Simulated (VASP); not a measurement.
# PtRh3 (Pm-3m) in VASP: further runs

PtRh3 is run at these levels: r2SCAN; tasks: relaxation of cell and atoms.

Program: VASP 6.6.1. These are calculated values, not measurements. Logs are shortened: lines on timing, memory, paths and dates and some standing lists are left out, and cuts for length are marked.

**1. The cell of the first run**

The structure is cubic, space group Pm-3m (No. 221). The conventional cell has a = 3.840 Å, b = 3.840 Å, c = 3.840 Å, α = 90.00°, β = 90.00°, γ = 90.00°. Within 3.6 Å of Pt (site symmetry m-3m) lie 12 Rh at 2.72 Å. Within 3.6 Å of Rh (site symmetry 4/mmm) lie 4 Pt at 2.72 Å and 8 Rh at 2.72 Å.

**2. Relaxation of cell and atoms, r2SCAN**

The input, POSCAR:

```
PtRh3
1.0
    3.8400000000      0.0000000000      0.0000000000
    0.0000000000      3.8400000000      0.0000000000
    0.0000000000      0.0000000000      3.8400000000
Pt Rh
1 3
Direct
    0.0000000000      0.0000000000      0.0000000000
    0.0000000000      0.5000000000      0.5000000000
    0.5000000000      0.0000000000      0.5000000000
    0.5000000000      0.5000000000      0.0000000000
```

The input, INCAR.step1:

```
SYSTEM = PtRh3
  PREC = Accurate
  ENCUT = 550
  ISMEAR = -1
  SIGMA = 0.1
  LREAL = .FALSE.
  LASPH = .TRUE.
  NELM = 120
  GGA = PE
  ALGO = Normal
  EDIFF = 1E-5
  LWAVE = .TRUE.
  LCHARG = .FALSE.
  GGA_COMPAT = .FALSE.
  IBRION = 2
  ISIF = 3
  EDIFFG = -0.005
  NELMIN = 4
  NSW = 100
```

The input, INCAR.step2:

```
SYSTEM = PtRh3
  PREC = Accurate
  ENCUT = 550
  EDIFF = 1E-7
  ISMEAR = -1
  SIGMA = 0.1
  LREAL = .FALSE.
  LASPH = .TRUE.
  NELM = 120
  ALGO = Normal
  ISIF = 3
  LWAVE = .FALSE.
  LCHARG = .FALSE.
  METAGGA = R2SCAN
  LMIXTAU = .TRUE.
  IBRION = 2
  NSW = 60
  EDIFFG = -0.01
  ISTART = 1
  GGA_COMPAT = .FALSE.
  NELMIN = 4
```

The input, KPOINTS:

```
Automatic mesh
0
G
  7 7 7
  0 0 0
```

Potentials or basis: VASP PAW PBE potentials, release 64 (Pt, Rh_pv).

Run with:

```bash
> cat potpaw_PBE.64/Pt/POTCAR potpaw_PBE.64/Rh_pv/POTCAR > POTCAR
> cp INCAR.step1 INCAR
> mpirun -np 1 vasp_std > vasp.out
> cp INCAR.step2 INCAR
> mpirun -np 1 vasp_std > vasp.out
```

OUTCAR:

```text
SYSTEM = PtRh3
   PREC = Accurate
   ENCUT = 550
   EDIFF = 1E-7
   ISMEAR = -1
   LREAL = .FALSE.
   LASPH = .TRUE.
   NELM = 120
   ISIF = 3
   METAGGA = R2SCAN
   IBRION = 2
   NSW = 60
   EDIFFG = -0.01
   ISTART = 1
   NELMIN = 4

 ion  position               nearest neighbor table
   1  0.000  0.000  0.000-   2 2.72   3 2.72   4 2.72   2 2.72   3 2.72   2 2.72   4 2.72   2 2.72
                             3 2.72   4 2.72   3 2.72   4 2.72
   2  0.000  0.500  0.500-   1 2.72   3 2.72   4 2.72   1 2.72   4 2.72   1 2.72   3 2.72   1 2.72
                             3 2.72   4 2.72   4 2.72   3 2.72
   3  0.500  0.000  0.500-   1 2.72   2 2.72   4 2.72   1 2.72   4 2.72   2 2.72   4 2.72   4 2.72
                             1 2.72   2 2.72   1 2.72   2 2.72
   4  0.500  0.500  0.000-   1 2.72   2 2.72   3 2.72   2 2.72   3 2.72   1 2.72   3 2.72   3 2.72
                             1 2.72   2 2.72   2 2.72   1 2.72

  LATTYP: Found a simple cubic cell.
 ALAT       =     3.8400000000

  Lattice vectors:

 A1 = (   3.8400000000,   0.0000000000,   0.0000000000)
 A2 = (   0.0000000000,   3.8400000000,   0.0000000000)
 A3 = (   0.0000000000,   0.0000000000,   3.8400000000)

Analysis of symmetry for initial positions (statically):
=====================================================================
 Subroutine PRICEL returns:
 Original cell was already a primitive cell.

 Routine SETGRP: Setting up the symmetry group for a
 simple cubic supercell.

 Subroutine GETGRP returns: Found 48 space group operations
 (whereof 48 operations were pure point group operations)
 out of a pool of 48 trial point group operations.

The static configuration has the point symmetry O_h .

Analysis of symmetry for dynamics (positions and initial velocities):
=====================================================================
 Subroutine PRICEL returns:
 Original cell was already a primitive cell.

 Routine SETGRP: Setting up the symmetry group for a
 simple cubic supercell.

 Subroutine GETGRP returns: Found 48 space group operations
 (whereof 48 operations were pure point group operations)
 out of a pool of 48 trial point group operations.

The dynamic configuration has the point symmetry O_h .

 Subroutine INISYM returns: Found 48 space group operations
 (whereof 48 operations are pure point group operations),
 and found     1 'primitive' translations

----------------------------------------------------------------------------------------

                                     Primitive cell

  volume of cell :      56.6231

  direct lattice vectors                    reciprocal lattice vectors
     3.840000000  0.000000000  0.000000000     0.260416667  0.000000000  0.000000000
     0.000000000  3.840000000  0.000000000     0.000000000  0.260416667  0.000000000
     0.000000000  0.000000000  3.840000000     0.000000000  0.000000000  0.260416667

  length of vectors
     3.840000000  3.840000000  3.840000000     0.260416667  0.260416667  0.260416667

  position of ions in fractional coordinates (direct lattice)
     0.000000000  0.000000000  0.000000000
     0.000000000  0.500000000  0.500000000
     0.500000000  0.000000000  0.500000000
     0.500000000  0.500000000  0.000000000

  ion indices of the primitive-cell ions
   primitive index   ion index
                 1           1
                 2           2
                 3           3
                 4           4

----------------------------------------------------------------------------------------

 KPOINTS: Automatic mesh

Automatic generation of k-mesh.
 Grid dimensions read from file:
 generate k-points for:    7    7    7

 Generating k-lattice:

  Cartesian coordinates                     Fractional coordinates (reciprocal lattice)
     0.037202381  0.000000000  0.000000000     0.142857143  0.000000000  0.000000000
     0.000000000  0.037202381  0.000000000     0.000000000  0.142857143  0.000000000
     0.000000000  0.000000000  0.037202381     0.000000000  0.000000000  0.142857143

  Length of vectors
     0.037202381  0.037202381  0.037202381

  Shift w.r.t. Gamma in fractional coordinates (k-lattice)
     0.000000000  0.000000000  0.000000000

 Subroutine IBZKPT returns following result:
 ===========================================

 Found     20 irreducible k-points:

 Following reciprocal coordinates:
            Coordinates               Weight
  0.000000  0.000000  0.000000      1.000000
  0.142857  0.000000  0.000000      6.000000
  0.285714  0.000000  0.000000      6.000000
  0.428571  0.000000  0.000000      6.000000
  0.142857  0.142857  0.000000     12.000000
  0.285714  0.142857  0.000000     24.000000
[... 12 lines left out ...]
  0.428571  0.428571  0.285714     24.000000
  0.428571  0.428571  0.428571      8.000000
   k-points           NKPTS =     20   k-points in BZ     NKDIM =     20   number of bands    NBANDS=     33
   number of dos      NEDOS =    301   number of ions     NIONS =      4
   total plane-waves  NPLWV =  27000
   dimension x,y,z NGX =    30 NGY =   30 NGZ =   30
   dimension x,y,z NGXF=    60 NGYF=   60 NGZF=   60
   ions per type =               1   3
   NGX,Y,Z   is equivalent  to a cutoff of  12.99, 12.99, 12.99 a.u.
   NGXF,Y,Z  is equivalent  to a cutoff of  25.98, 25.98, 25.98 a.u.
 SYSTEM =  PtRh3
   PREC   = accura    normal or accurate (medium, high low for compatibility)
   ISTART =      1    job   : 0-new  1-cont  2-samecut
   ICHARG =      0    charge: 1-file 2-atom 10-const
   ISPIN  =      1    spin polarized calculation?
   LNONCOLLINEAR =      F non collinear calculations
   LSORBIT =      F    spin-orbit coupling
   LASPH  =      T    aspherical Exc in radial PAW
   ENCUT  =  550.0 eV  40.42 Ry    6.36 a.u.   7.34  7.34  7.34*2*pi/ulx,y,z
   NELM   =    120;   NELMIN=  4; NELMDL=  0     # of ELM steps
   EDIFF  = 0.1E-06   stopping-criterion for ELM
   LREAL  =      F    real-space projection
   EDIFFG = -.1E-01   stopping-criterion for IOM
   NSW    =     60    number of steps for IOM
   IBRION =      2    ionic relax: 0-MD 1-quasi-New 2-CG
   NFREE  =      1    steps in history (QN), initial steepest desc. (CG)
   ISIF   =      3    stress and relaxation
   ISYM   =      2    0-nonsym 1-usesym 2-fastsym
   POTIM  = 0.5000    time-step for ionic-motion
   TEBEG  =    0.0;   TEEND  =   0.0 temperature during run
   PSTRESS=    0.0 pullay stress
   NELECT =      55.0000    total number of electrons
   NUPDOWN=      -1.0000    fix difference up-down
   EMIN   =  10.00;   EMAX   =-10.00  energy-range for DOS
   EFERMI =   0.00;   METHOD = LEGACY
   ISMEAR =    -1;   SIGMA  =   0.10  broadening in eV -4-tet -1-fermi 0-gaus
   EFERMI_NEDOS =   21; number of points for ismear=-14 and -15
   IALGO  =     38    algorithm
   IMIX   =      4    mixing-type and parameters
     AMIX     =   0.40;   BMIX     =  1.00
     AMIX_MAG =   1.60;   BMIX_MAG =  1.00
  volume/ion in A,a.u.               =      14.16        95.53
  Fermi-wavevector in a.u.,A,eV,Ry     =   1.621304  3.063821 35.764645  2.628627
  Thomas-Fermi vector in A             =   2.715102
   LORBIT       =      0    0 simple, 1 ext, 2 COOP (PROOUT), +10 PAW based schemes
   METAGGA = R2SCAN    functional components
   LHFCALC =     F    Hartree Fock is set to
   AEXX    =    0.0000 exact exchange contribution
   IVDW    =     0    specifies the selected vdW correction
   LEPSILON=     F    determine dielectric tensor
   LRPA    =     F    only Hartree local field effects (RPA)
 conjugate gradient relaxation of ions
 non-spin polarized calculation
  energy-cutoff  :      550.00
  volume of cell :       56.62
 maximum number of plane-waves:      1677
 NGX is ok and might be reduce to    30
   NGX = 15   NGY = 15   NGZ = 15

--------------------------------------- Ionic step        1  -------------------------------------------

 number of electron      55.0000027 magnetization

 Free energy of the ion-electron system (eV)
  ---------------------------------------------------
  ext. energy  EPLUGINS =         0.00000000
  ---------------------------------------------------
  free energy    TOTEN  =      -124.06786215 eV

  energy without entropy =     -123.87690885  energy(sigma->0) =     -123.97238550

------------------------ aborting loop because EDIFF is reached ----------------------------------------

  FORCE on cell =-STRESS in cart. coord.  units (eV):
  Direction    XX          YY          ZZ          XY          YZ          ZX
  --------------------------------------------------------------------------------------
  -------------------------------------------------------------------------------------
  Total        0.0720382      0.0720382      0.0720382      0.0000000     -0.0000000      0.0000000
  in kB        2.0383554      2.0383554      2.0383554      0.0000000     -0.0000000      0.0000000
  external PRESSURE =       2.0383554 kB  Pullay stress =       0.0000000 kB

 VOLUME and BASIS-vectors are now :
 -----------------------------------------------------------------------------
  energy-cutoff  :      550.00
  volume of cell :       56.62
      direct lattice vectors                 reciprocal lattice vectors
     3.840000000  0.000000000  0.000000000     0.260416667  0.000000000  0.000000000
     0.000000000  3.840000000  0.000000000     0.000000000  0.260416667  0.000000000
     0.000000000  0.000000000  3.840000000     0.000000000  0.000000000  0.260416667
[... 39 lines left out ...]
 POSITION                                       TOTAL-FORCE (eV/Angst)
 -----------------------------------------------------------------------------------
      0.00000      0.00000      0.00000        -0.000000      0.000000      0.000000
     -0.00000      1.92167      1.92167        -0.000000      0.000000     -0.000000
      1.92167     -0.00000      1.92167        -0.000000     -0.000000      0.000000
      1.92167      1.92167      0.00000         0.000000     -0.000000      0.000000
 -----------------------------------------------------------------------------------
    total drift:                                0.000000      0.000000     -0.000000

  FREE ENERGIE OF THE ION-ELECTRON SYSTEM (eV)
  ---------------------------------------------------
  free  energy   TOTEN  =      -124.0677031950 eV

  energy  without entropy=     -123.8756845286  energy(sigma->0) =     -123.97169386

--------------------------------------- Ionic step        3  -------------------------------------------

 number of electron      55.0000028 magnetization

 Free energy of the ion-electron system (eV)
  ---------------------------------------------------
  ext. energy  EPLUGINS =         0.00000000
  ---------------------------------------------------
  free energy    TOTEN  =      -124.06788598 eV

  energy without entropy =     -123.87665976  energy(sigma->0) =     -123.97227287

 E-fermi :  11.4684     XC(G=0): -15.0098

 val. band max:       11.4406533015   @ k =   0.4286   0.2857   0.1429
 cond. band min:      11.4913677343   @ k =   0.1429   0.0000   0.0000
 fundamental gap:      0.0507144328
 Fermi energy:        11.4684177571

 k-point     1 :       0.0000    0.0000    0.0000
  band No.  band energies     occupation
      1     -36.8036      2.00000
      2     -36.8036      2.00000
      3     -36.8036      2.00000
      4     -36.5210      2.00000
      5     -36.5210      2.00000
      6     -36.5210      2.00000
[... 731 lines left out ...]
 POSITION                                       TOTAL-FORCE (eV/Angst)
 -----------------------------------------------------------------------------------
      0.00000      0.00000      0.00000         0.000000      0.000000      0.000000
     -0.00000      1.92043      1.92043        -0.000000      0.000000      0.000000
      1.92043     -0.00000      1.92043        -0.000000     -0.000000      0.000000
      1.92043      1.92043      0.00000         0.000000      0.000000      0.000000
 -----------------------------------------------------------------------------------
    total drift:                                0.000000      0.000000     -0.000000

  FREE ENERGIE OF THE ION-ELECTRON SYSTEM (eV)
  ---------------------------------------------------
  free  energy   TOTEN  =      -124.0678859815 eV

  energy  without entropy=     -123.8766597585  energy(sigma->0) =     -123.97227287

 reached required accuracy - stopping structural energy minimisation
```

Wall time 13 min (1 thread of Oxide Virtual Turin-like, shared host); peak memory 0.17 GiB.

Results:

```
Free energy                           : -124.0679 eV
Relaxed volume                        : 14.17 Å³/atom
Relaxed cell                          : a = 3.841 Å, b = 3.841 Å, c = 3.841 Å, α = 90.00°, β = 90.00°, γ = 90.00°
Space group after relaxing (to 0.1 Å) : Pm-3m (No. 221)
Energy gained by relaxing             : 0.0 meV/atom
Ionic steps                           : 3
Pressure after relaxing               : 0.0 GPa
Band gap on the k mesh                : zero (an odd number of electrons rules out a gap without spin polarisation)
```

Final structure:
```xyz
4
Lattice="3.8409 0.0000 0.0000 0.0000 3.8409 0.0000 0.0000 0.0000 3.8409" Properties=species:S:1:pos:R:3 pbc="T T T"
Pt    0.0000    0.0000    0.0000
Rh    0.0000    1.9204    1.9204
Rh    1.9204    0.0000    1.9204
Rh    1.9204    1.9204    0.0000
```

Caveat: the PAW data sets were made with another functional, which shifts forces and pressure a little; spin-orbit coupling is left out, which moves the levels of the heavy elements.

[end of part 1 of 2]

The gap in the log of VASP goes by the Fermi energy; the results here count the filled bands.